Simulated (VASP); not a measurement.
# Pd: nudged elastic band

Pd, slab, 28 atoms in the cell. PBE, nudged elastic band; PAW potentials Pd (PBE set).

Path: a Pd adatom on Pd(100) takes the place of a surface atom, which moves up to the diagonal hollow site; Moving images: 1.

## Input

INCAR.step1:
```
PREC     = Normal         # precision mode
ENCUT    = 250            # plane-wave cutoff, eV
EDIFF    = 1E-6           # SCF threshold, eV
ISMEAR   = 1              # smearing method
SIGMA    = 0.1            # smearing width, eV
LREAL    = F              # projectors in reciprocal space
LASPH    = T              # aspherical terms in the spheres
NELM     = 100            # most SCF steps
ALGO     = Normal         # electronic algorithm
LWAVE    = F              # write WAVECAR
LCHARG   = F              # write CHGCAR
IBRION   = 2              # ionic algorithm
NSW      = 100            # ionic steps
ISIF     = 2              # what is computed and relaxed
EDIFFG   = -0.02          # ionic threshold
POTIM    = 0.5            # step
```

INCAR.step3, as INCAR.step1 but for:
```
- IBRION = 2
- ISIF = 2
- EDIFFG = -0.02
- POTIM = 0.5
+ IBRION = 1
+ POTIM = 0.3
+ EDIFFG = -0.05
+ SPRING = -5
+ IMAGES = 1
```

KPOINTS:
```
k-points
0
Gamma
  2 2 1
```

00/POSCAR:
```
Pd
1.0
    8.2583000975      0.0000000000      0.0000000000
    0.0000000000      8.2583000975      0.0000000000
    0.0000000000      0.0000000000     19.0630000000
Pd
28
Selective dynamics
Direct
    0.0000000000      0.0000000000      0.3147458427  F F F
    0.3333333333      0.0000000000      0.3147458427  F F F
    0.6666666667      0.0000000000      0.3147458427  F F F
    0.0000000000      0.3333333333      0.3147458427  F F F
    0.3333333333      0.3333333333      0.3147458427  F F F
    0.6666666667      0.3333333333      0.3147458427  F F F
    0.0000000000      0.6666666667      0.3147458427  F F F
    0.3333333333      0.6666666667      0.3147458427  F F F
    0.6666666667      0.6666666667      0.3147458427  F F F
    0.1666666667      0.1666666667      0.4188424976  T T T
    0.5014614361      0.1666666667      0.4173543175  T T T
    0.8318718972      0.1666666667      0.4173543175  T T T
    0.1666666667      0.5014614361      0.4173543175  T T T
    0.5000439601      0.5000439601      0.4182336188  T T T
    0.8332893732      0.5000439601      0.4182336188  T T T
    0.1666666667      0.8318718972      0.4173543175  T T T
    0.5000439601      0.8332893732      0.4182336188  T T T
    0.8332893732      0.8332893732      0.4182336188  T T T
    0.9946334450      0.9946334450      0.5207754473  T T T
    0.3386998883      0.9946334450      0.5207754473  T T T
    0.6666666667      0.0006671412      0.5216458235  T T T
    0.9946334450      0.3386998883      0.5207754473  T T T
    0.3386998883      0.3386998883      0.5207754473  T T T
    0.6666666667      0.3326661921      0.5216458235  T T T
    0.0006671412      0.6666666667      0.5216458235  T T T
    0.3326661921      0.6666666667      0.5216458235  T T T
    0.6666666667      0.6666666667      0.5208346777  T T T
    0.1666666667      0.1666666667      0.6102953503  T T T
```

01/POSCAR:
```
Pd
1.0
    8.2583000975      0.0000000000      0.0000000000
    0.0000000000      8.2583000975      0.0000000000
    0.0000000000      0.0000000000     19.0630000000
Pd
28
Selective dynamics
Direct
    0.0000000000      0.0000000000      0.3147458427  F F F
    0.3333333333      0.0000000000      0.3147458427  F F F
    0.6666666667      0.0000000000      0.3147458427  F F F
    0.0000000000      0.3333333333      0.3147458427  F F F
    0.3333333333      0.3333333333      0.3147458427  F F F
    0.6666666667      0.3333333333      0.3147458427  F F F
    0.0000000000      0.6666666667      0.3147458427  F F F
    0.3333333333      0.6666666667      0.3147458427  F F F
    0.6666666667      0.6666666667      0.3147458427  F F F
    0.1664160678      0.1664160678      0.4178403880  T T T
    0.5006507288      0.1660648892      0.4172796000  T T T
    0.8325715611      0.1658809746      0.4170376764  T T T
    0.1660648892      0.5006507288      0.4172796000  T T T
    0.5002517100      0.5002517100      0.4178780146  T T T
    0.8340482062      0.5007839844      0.4170361285  T T T
    0.1658809746      0.8325715611      0.4170376764  T T T
    0.5007839844      0.8340482062      0.4170361285  T T T
    0.8333313796      0.8333313796      0.4178326683  T T T
    0.9950882854      0.9950882854      0.5201486567  T T T
    0.3400126121      0.9891120419      0.5190907991  T T T
    0.6671431606     -0.0004506450      0.5214811720  T T T
    0.9891120419      0.3400126121      0.5190907991  T T T
    0.4325031559      0.4325031559      0.5740724168  T T T
    0.6776160293      0.3265726318      0.5191326315  T T T
   -0.0004506450      0.6671431606      0.5214811720  T T T
    0.3265726318      0.6776160293      0.5191326315  T T T
    0.6716215272      0.6716215272      0.5201488229  T T T
    0.2341172121      0.2341172121      0.5741272648  T T T
```

02/POSCAR:
```
Pd
1.0
    8.2583000975      0.0000000000      0.0000000000
    0.0000000000      8.2583000975      0.0000000000
    0.0000000000      0.0000000000     19.0630000000
Pd
28
Selective dynamics
Direct
    0.0000000000      0.0000000000      0.3147458427  F F F
    0.3333333333      0.0000000000      0.3147458427  F F F
    0.6666666667      0.0000000000      0.3147458427  F F F
    0.0000000000      0.3333333333      0.3147458427  F F F
    0.3333333333      0.3333333333      0.3147458427  F F F
    0.6666666667      0.3333333333      0.3147458427  F F F
    0.0000000000      0.6666666667      0.3147458427  F F F
    0.3333333333      0.6666666667      0.3147458427  F F F
    0.6666666667      0.6666666667      0.3147458427  F F F
    0.1666190286      0.1666190286      0.4182382830  T T T
    0.5000000000      0.1653034769      0.4173552322  T T T
    0.8333809714      0.1666190286      0.4182382830  T T T
    0.1653034769      0.5000000000      0.4173552322  T T T
    0.5000000000      0.5000000000      0.4189301327  T T T
    0.8346965231      0.5000000000      0.4173552322  T T T
    0.1666190286      0.8333809714      0.4182382830  T T T
    0.5000000000      0.8346965231      0.4173552322  T T T
    0.8333809714      0.8333809714      0.4182382830  T T T
    1.0000000000      1.0000000000      0.5208841029  T T T
    0.3339438561      1.0000000000      0.5216136659  T T T
    0.6660561439      0.0000000000      0.5216136659  T T T
    1.0000000000      0.3339438561      0.5216136659  T T T
    0.5000000000      0.5000000000      0.6102507628  T T T
    0.6721301708      0.3278698292      0.5208204334  T T T
    0.0000000000      0.6660561439      0.5216136659  T T T
    0.3278698292      0.6721301708      0.5208204334  T T T
    0.6721301708      0.6721301708      0.5208204334  T T T
    0.3278698292      0.3278698292      0.5208204334  T T T
```

POSCAR.step1:
```
Pd
1.0
    8.2583000975      0.0000000000      0.0000000000
    0.0000000000      8.2583000975      0.0000000000
    0.0000000000      0.0000000000     19.0630000000
Pd
28
Selective dynamics
Direct
    0.0000000000      0.0000000000      0.3147458427  F F F
    0.3333333333      0.0000000000      0.3147458427  F F F
    0.6666666667      0.0000000000      0.3147458427  F F F
    0.0000000000      0.3333333333      0.3147458427  F F F
    0.3333333333      0.3333333333      0.3147458427  F F F
    0.6666666667      0.3333333333      0.3147458427  F F F
    0.0000000000      0.6666666667      0.3147458427  F F F
    0.3333333333      0.6666666667      0.3147458427  F F F
    0.6666666667      0.6666666667      0.3147458427  F F F
    0.1666666667      0.1666666667      0.4168546399  T T T
    0.5000000000      0.1666666667      0.4168546399  T T T
    0.8333333333      0.1666666667      0.4168546399  T T T
    0.1666666667      0.5000000000      0.4168546399  T T T
    0.5000000000      0.5000000000      0.4168546399  T T T
    0.8333333333      0.5000000000      0.4168546399  T T T
    0.1666666667      0.8333333333      0.4168546399  T T T
    0.5000000000      0.8333333333      0.4168546399  T T T
    0.8333333333      0.8333333333      0.4168546399  T T T
    0.0000000000      0.0000000000      0.5189634370  T T T
    0.3333333333      0.0000000000      0.5189634370  T T T
    0.6666666667      0.0000000000      0.5189634370  T T T
    0.0000000000      0.3333333333      0.5189634370  T T T
    0.3333333333      0.3333333333      0.5189634370  T T T
    0.6666666667      0.3333333333      0.5189634370  T T T
    0.0000000000      0.6666666667      0.5189634370  T T T
    0.3333333333      0.6666666667      0.5189634370  T T T
    0.6666666667      0.6666666667      0.5189634370  T T T
    0.1666666667      0.1666666667      0.6189567419  T T T
```

POSCAR.step2:
```
Pd
1.0
    8.2583000975      0.0000000000      0.0000000000
    0.0000000000      8.2583000975      0.0000000000
    0.0000000000      0.0000000000     19.0630000000
Pd
28
Selective dynamics
Direct
    0.0000000000      0.0000000000      0.3147458427  F F F
    0.3333333333      0.0000000000      0.3147458427  F F F
    0.6666666667      0.0000000000      0.3147458427  F F F
    0.0000000000      0.3333333333      0.3147458427  F F F
    0.3333333333      0.3333333333      0.3147458427  F F F
    0.6666666667      0.3333333333      0.3147458427  F F F
    0.0000000000      0.6666666667      0.3147458427  F F F
    0.3333333333      0.6666666667      0.3147458427  F F F
    0.6666666667      0.6666666667      0.3147458427  F F F
    0.1666666667      0.1666666667      0.4168546399  T T T
    0.5000000000      0.1666666667      0.4168546399  T T T
    0.8333333333      0.1666666667      0.4168546399  T T T
    0.1666666667      0.5000000000      0.4168546399  T T T
    0.5000000000      0.5000000000      0.4168546399  T T T
    0.8333333333      0.5000000000      0.4168546399  T T T
    0.1666666667      0.8333333333      0.4168546399  T T T
    0.5000000000      0.8333333333      0.4168546399  T T T
    0.8333333333      0.8333333333      0.4168546399  T T T
    0.0000000000      0.0000000000      0.5189634370  T T T
    0.3333333333      0.0000000000      0.5189634370  T T T
    0.6666666667      0.0000000000      0.5189634370  T T T
    0.0000000000      0.3333333333      0.5189634370  T T T
    0.5000000000      0.5000000000      0.6189567419  T T T
    0.6666666667      0.3333333333      0.5189634370  T T T
    0.0000000000      0.6666666667      0.5189634370  T T T
    0.3333333333      0.6666666667      0.5189634370  T T T
    0.6666666667      0.6666666667      0.5189634370  T T T
    0.3333333333      0.3333333333      0.5189634370  T T T
```

Commands (each step's output is kept before the next begins):
```
cat potpaw_PBE.64/Pd/POTCAR > POTCAR
cp INCAR.step1 INCAR
cp POSCAR.step1 POSCAR
mpirun -np 8 vasp_std > vasp.out
cp POSCAR.step2 POSCAR
mpirun -np 8 vasp_std > vasp.out
# 00 and 02 hold the relaxed ends; the images between are interpolated (pair-distance (IDPP))
cp INCAR.step3 INCAR
mpirun -np 8 vasp_std > vasp.out
```

## Result

- Barrier (eV): 0.933
- Barrier of the reverse step (eV): 0.938
- Energy of the second end over the first (eV): -0.004
- Top of the path (share of its length): 0.50
- Length of the path (Å): 3.86
- Steps of the band: 11
- Ionic steps, all stages: 35
- Electronic steps, all stages: 563

Energy along the relaxed band:

| Image | Distance along the path (Å) | Energy above the first end (eV) | Slope along the path (eV/Å) | Largest force across the path (eV/Å) |
|---|---|---|---|---|
| 0 | 0.000 | 0.000 | relaxed end |  |
| 1 | 1.929 | 0.933 | 0.006 | 0.042 |
| 2 | 3.857 | -0.004 | relaxed end |  |

The slab is face-centred cubic Pd(100), in-plane cell 8.26 × 8.26 Å, with 2 × 2 k points.

The two ends have the same energy within 0.01 eV.

Limits: the slab is thin and the surface cell small, so the value carries both errors; a single image in the middle can't show two humps with a dip between them, and says nothing of the springs.

VASP 6.6.1 took 1599 s on 8 cores (AMD EPYC 7R13 (Zen 3)), a shared host.
